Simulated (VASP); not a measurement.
Level of theory: SCAN meta-GGA with spin-orbit coupling, VASP's PBE PAW potentials (set 64) (plane waves; VASP).

A VASP calculation is set up with these files.

File KPOINTS:
```
Automatic
0
Gamma
  4 4 4
0 0 0
```

### INCAR
```
# general
SYSTEM     = CsSnI3
PREC       = Accurate
ENCUT      = 400
LREAL      = .FALSE.
LASPH      = .TRUE.

# electronic loop
EDIFF      = 1E-6   # SCF stop (eV)
NELM       = 100   # most electronic steps
ALGO       = Normal
LMAXMIX    = 4   # l cut-off of mixed one-centre charges
LMIXTAU    = .TRUE.

# smearing
ISMEAR     = 0
SIGMA      = 0.05   # width (eV)

# functional
METAGGA    = SCAN
GGA_COMPAT = .FALSE.

# spin
MAGMOM     = 15*0
LSORBIT    = .TRUE.

# output
LWAVE      = .FALSE.
LCHARG     = .FALSE.
```

File KPOINTS_OPT:
```
k-points along high-symmetry lines
8
Line-mode
Reciprocal
  0.000000   0.000000   0.000000 ! GAMMA
  0.000000   0.500000   0.000000 ! X

  0.000000   0.500000   0.000000 ! X
  0.500000   0.500000   0.000000 ! M

  0.500000   0.500000   0.000000 ! M
  0.000000   0.000000   0.000000 ! GAMMA

  0.000000   0.000000   0.000000 ! GAMMA
  0.500000   0.500000   0.500000 ! R

  0.500000   0.500000   0.500000 ! R
  0.000000   0.500000   0.000000 ! X

  0.500000   0.500000   0.500000 ! R
  0.500000   0.500000   0.000000 ! M
```

**POSCAR**
```
CsSnI3
6.2209460
  1.0000000215   0.0000000000   0.0000000000
  0.0000000000   1.0000000215   0.0000000000
  0.0000000000   0.0000000000   1.0000000215
Cs I Sn
1 3 1
Cartesian
  0.0000000000   0.0000000000   0.0000000000
  0.0000000000   0.5000000107   0.5000000107
  0.5000000107   0.0000000000   0.5000000107
  0.5000000107   0.5000000107   0.0000000000
  0.5000000107   0.5000000107   0.5000000107
```

POTCAR, in this order: Cs_sv I Sn_d (PBE.64 set). Program: vasp_ncl.

Output

File OUTCAR:
```
 ion  position               nearest neighbor table
   1  0.000  0.000  0.000-
   2  0.000  0.500  0.500-   5 3.11   5 3.11
   3  0.500  0.000  0.500-   5 3.11   5 3.11
   4  0.500  0.500  0.000-   5 3.11   5 3.11
   5  0.500  0.500  0.500-   2 3.11   3 3.11   4 3.11   4 3.11   3 3.11   2 3.11
  LATTYP: Found a simple cubic cell.
 ALAT       =     6.2209461336
 Subroutine PRICEL returns:
 Original cell was already a primitive cell.
 Subroutine GETGRP returns: Found 48 space group operations
The static configuration has the point symmetry O_h .
The dynamic configuration has the point symmetry O_h .
The overall configuration has the point symmetry O_h .
 Subroutine INISYM returns: Found 48 space group operations
 Subroutine IBZKPT returns following result:
 Found     10 irreducible k-points:

 Following reciprocal coordinates:
            Coordinates               Weight
  0.000000  0.000000  0.000000      1.000000
  0.250000  0.000000  0.000000      6.000000
  0.500000  0.000000  0.000000      3.000000
  0.250000  0.250000  0.000000     12.000000
  0.500000  0.250000  0.000000     12.000000
  0.500000  0.500000  0.000000      3.000000
  0.250000  0.250000  0.250000      8.000000
  0.500000  0.250000  0.250000     12.000000
  0.500000  0.500000  0.250000      6.000000
  0.500000  0.500000  0.500000      1.000000
   k-points           NKPTS =     10   k-points in BZ     NKDIM =     10   number of bands    NBANDS=     52
   number of dos      NEDOS =    301   number of ions     NIONS =      5
   total plane-waves  NPLWV =  74088
   dimension x,y,z NGX =    42 NGY =   42 NGZ =   42
   dimension x,y,z NGXF=    84 NGYF=   84 NGZF=   84
   ions per type =               1   3   1
   PREC   = accura    normal or accurate (medium, high low for compatibility)
   ISTART =      0    job   : 0-new  1-cont  2-samecut
   ICHARG =      2    charge: 1-file 2-atom 10-const
   ISPIN  =      1    spin polarized calculation?
...
```

### OSZICAR
```
       N       E                     dE             d eps       ncg     rms          rms(c)
DAV:   1     0.172141160662E+03    0.17214E+03   -0.16043E+04  1056   0.130E+03
DAV:   2    -0.148281872561E+03   -0.32042E+03   -0.31305E+03  1232   0.301E+02
DAV:   3    -0.194601630416E+03   -0.46320E+02   -0.45853E+02  1200   0.137E+02
DAV:   4    -0.196840664688E+03   -0.22390E+01   -0.22284E+01  1260   0.362E+01
DAV:   5    -0.196923183411E+03   -0.82519E-01   -0.82388E-01  1436   0.654E+00    0.512E+00
DAV:   6    -0.191439266239E+03    0.54839E+01   -0.11646E+00  1348   0.115E+01    0.419E+00
DAV:   7    -0.188603964690E+03    0.28353E+01   -0.10145E+00  1128   0.547E+00    0.199E+00
DAV:   8    -0.188850484295E+03   -0.24652E+00   -0.30186E-01  1172   0.375E+00    0.694E-01
DAV:   9    -0.189178982591E+03   -0.32850E+00   -0.13166E-01  1140   0.238E+00    0.544E-01
DAV:  10    -0.189225299255E+03   -0.46317E-01   -0.20458E-02  1152   0.117E+00    0.465E-01
DAV:  11    -0.189203253174E+03    0.22046E-01   -0.67642E-02  1064   0.216E+00    0.202E-01
DAV:  12    -0.189249736268E+03   -0.46483E-01   -0.55150E-02  1060   0.205E+00    0.145E-01
DAV:  13    -0.189248978398E+03    0.75787E-03   -0.35111E-03  1160   0.494E-01    0.994E-02
DAV:  14    -0.189248870904E+03    0.10749E-03   -0.29428E-03  1088   0.488E-01    0.690E-02
DAV:  15    -0.189249475447E+03   -0.60454E-03   -0.63471E-04  1120   0.222E-01    0.266E-02
DAV:  16    -0.189250033326E+03   -0.55788E-03   -0.40495E-04  1084   0.193E-01    0.180E-02
DAV:  17    -0.189250135027E+03   -0.10170E-03   -0.81274E-05  1160   0.826E-02    0.587E-03
DAV:  18    -0.189250125775E+03    0.92517E-05   -0.16058E-05  1180   0.344E-02    0.406E-03
DAV:  19    -0.189250137092E+03   -0.11318E-04   -0.13239E-05  1084   0.327E-02    0.617E-03
DAV:  20    -0.189250141578E+03   -0.44860E-05   -0.16697E-06   880   0.126E-02    0.267E-03
DAV:  21    -0.189250140892E+03    0.68633E-06   -0.98576E-07   768   0.769E-03
   1 F= -.18925014E+03 E0= -.18924972E+03  d E =-.837989E-03  mag=    -0.0000    -0.0000     0.0000
       N       E                     dE             ncg
       N       E                     dE             ncg
       N       E                     dE             ncg
       N       E                     dE             ncg
       N       E                     dE             ncg
```

OUTCAR:
```
------------------------ aborting loop because EDIFF is reached ----------------------------------------
  FORCE on cell =-STRESS in cart. coord.  units (eV):
  Direction    XX          YY          ZZ          XY          YZ          ZX
  --------------------------------------------------------------------------------------
  Total       -0.0509555     -0.0509555     -0.0509555      0.0000000      0.0000000     -0.0000000
  in kB       -0.3391039     -0.3391039     -0.3391039      0.0000000      0.0000000     -0.0000000
  external PRESSURE =      -0.3391039 kB  Pullay stress =       0.0000000 kB
  volume of cell :      240.75
      direct lattice vectors                 reciprocal lattice vectors
     6.220946134  0.000000000  0.000000000     0.160747253  0.000000000  0.000000000
     0.000000000  6.220946134  0.000000000     0.000000000  0.160747253  0.000000000
     0.000000000  0.000000000  6.220946134     0.000000000  0.000000000  0.160747253
 POSITION                                       TOTAL-FORCE (eV/Angst)
 -----------------------------------------------------------------------------------
      0.00000      0.00000      0.00000         0.000000      0.000000      0.000000
      0.00000      3.11047      3.11047         0.000000      0.000000      0.000000
      3.11047      0.00000      3.11047         0.000000      0.000000      0.000000
      3.11047      3.11047      0.00000         0.000000      0.000000      0.000000
      3.11047      3.11047      3.11047         0.000000      0.000000      0.000000
 -----------------------------------------------------------------------------------
    total drift:                                0.000000     -0.000000     -0.000000
  FREE ENERGIE OF THE ION-ELECTRON SYSTEM (eV)
  ---------------------------------------------------
  free  energy   TOTEN  =      -189.2501408921 eV

  energy  without entropy=     -189.2493029032  energy(sigma->0) =     -189.24972190

 Ion:    1  E_soc:     -0.3067282

 Ion:    2  E_soc:     -0.2501234

 Ion:    3  E_soc:     -0.2501234

 Ion:    4  E_soc:     -0.2501234

 Ion:    5  E_soc:     -0.0936388
```
(Selected blocks of OUTCAR.)

OUTCAR:
```
 val. band max:        2.7254793232   @ k =   0.5000   0.5000   0.5000

 cond. band min:       2.7479898950   @ k =   0.5000   0.5000   0.5000


 Fermi energy:         2.7367346089

 k-point     1 :       0.0000    0.0000    0.0000
  band No.  band energies     occupation
      1     -20.6027      1.00000
      2     -20.6027      1.00000
      3     -20.6027      1.00000
      4     -20.6027      1.00000
      5     -20.4319      1.00000
      6     -20.4319      1.00000
      7     -19.5721      1.00000
      8     -19.5721      1.00000
      9     -19.5721      1.00000
     10     -19.5721      1.00000
     11     -19.5508      1.00000
     12     -19.5508      1.00000
     13     -11.1585      1.00000
     14     -11.1585      1.00000
     15     -10.3958      1.00000
     16     -10.3958      1.00000
     17     -10.3958      1.00000
     18     -10.3958      1.00000
     19      -7.8542      1.00000
     20      -7.8542      1.00000
     21      -6.2963      1.00000
     22      -6.2963      1.00000
     23      -6.2963      1.00000
     24      -6.2963      1.00000
     25      -3.8931      1.00000
     26      -3.8931      1.00000
     27      -2.3545      1.00000
     28      -2.3545      1.00000
     29      -2.3545      1.00000
     30      -2.3545      1.00000
     31      -2.1755      1.00000
     32      -2.1755      1.00000
     33      -0.3371      1.00000
     34      -0.3371      1.00000
     35       0.0142      1.00000
     36       0.0142      1.00000
     37       0.0142      1.00000
     38       0.0142      1.00000
     39       0.4473      1.00000
     40       0.4473      1.00000
     41       0.6288      1.00000
     42       0.6288      1.00000
     43       0.6288      1.00000
     44       0.6288      1.00000
     45       5.2205      0.00000
     46       5.2205      0.00000
     47       6.0420      0.00000
     48       6.0420      0.00000
     49       6.0420      0.00000
     50       6.0420      0.00000
     51       6.4822      0.00000
...
```

The structure comes from a measured CsSnI3 entry (Pm-3m) of the Crystallography Open Database, whose conditions weren't checked. It was relaxed first, with the cubic symmetry kept. Cubic CsSnI3 is the high-temperature phase: on cooling, the octahedra tilt, which widens the gap. The zero forces here follow from symmetry and don't show that the cubic cell is stable.
